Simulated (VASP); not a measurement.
All values below come from PBE GGA, VASP's PBE PAW potentials (set 64) (plane waves; VASP).

VASP input:

File KPOINTS:
```
Automatic mesh
0
Gamma
5 5 1
0 0 0
```

File POSCAR:
```
PbTiO3
1
    3.9588900000     0.0000000000     0.0000000000
    0.0000000000     3.9588900000     0.0000000000
    0.0000000000     0.0000000000    20.6898000000
Ti Pb O
2 2 6
Direct
  0.5000000000   0.5000000000   0.4462440000
  0.5000000000   0.5000000000   0.6468260000
  0.0000000000   0.0000000000   0.3383310000
  0.0000000000   0.0000000000   0.5389130000
  0.5000000000   0.5000000000   0.3607960000
  0.0000000000   0.5000000000   0.4610870000
  0.5000000000   0.0000000000   0.4610870000
  0.5000000000   0.5000000000   0.5613780000
  0.0000000000   0.5000000000   0.6616690000
  0.5000000000   0.0000000000   0.6616690000
```

### KPOINTS_OPT
```
k-points along high-symmetry lines
20
Line-mode
Reciprocal
  0.000000   0.000000   0.000000 ! GAMMA
  0.000000   0.500000   0.000000 ! X

  0.000000   0.500000   0.000000 ! X
  0.500000   0.500000   0.000000 ! M

  0.500000   0.500000   0.000000 ! M
  0.000000   0.000000   0.000000 ! GAMMA
```

INCAR:
```
! general
SYSTEM   =  PbTiO3
PREC     =  Accurate
ENCUT    =  400
LREAL    =  F
LASPH    =  T   ! aspherical one-centre terms

! electronic loop
EDIFF    =  1E-6   ! SCF stop (eV)
NELM     =  100   ! most electronic steps
ALGO     =  Normal   ! blocked Davidson
LMAXMIX  =  4   ! l cut-off of mixed one-centre charges

! smearing
ISMEAR   =  0   ! Gaussian
SIGMA    =  0.05   ! width (eV)

! functional
GGA      =  PE   ! PBE

! ions
ISIF     =  2   ! forces and stress, cell fixed

! output
LWAVE    =  F
LCHARG   =  F
```

POTCAR, in this order: Ti_sv Pb_d O (PBE.64 set). Program: vasp_std.

At this cut-off the stress carries a Pulay error, which pulls relaxed volumes low. The cell holds a wide vacuum, so values per volume refer to the whole cell. Unless said otherwise, spin-orbit coupling is left out, though it shifts the bands of the heavy elements here.

Task: Predict the energy per atom (σ→0), largest force, band gap (over mesh and band path).

Result: 
energy per atom (σ→0): -7229 meV/atom
band gap (over mesh and band path): none (metal, semimetal or under 0.01 eV)
largest force: 0.04593 Ha/bohr

The cell is an unrelaxed slab with vacuum, two perovskite cells thick and built from a generated structure. It is polar along its normal, and no dipole correction was set. The missing gap belongs to this slab: bulk PbTiO3 is an insulator.
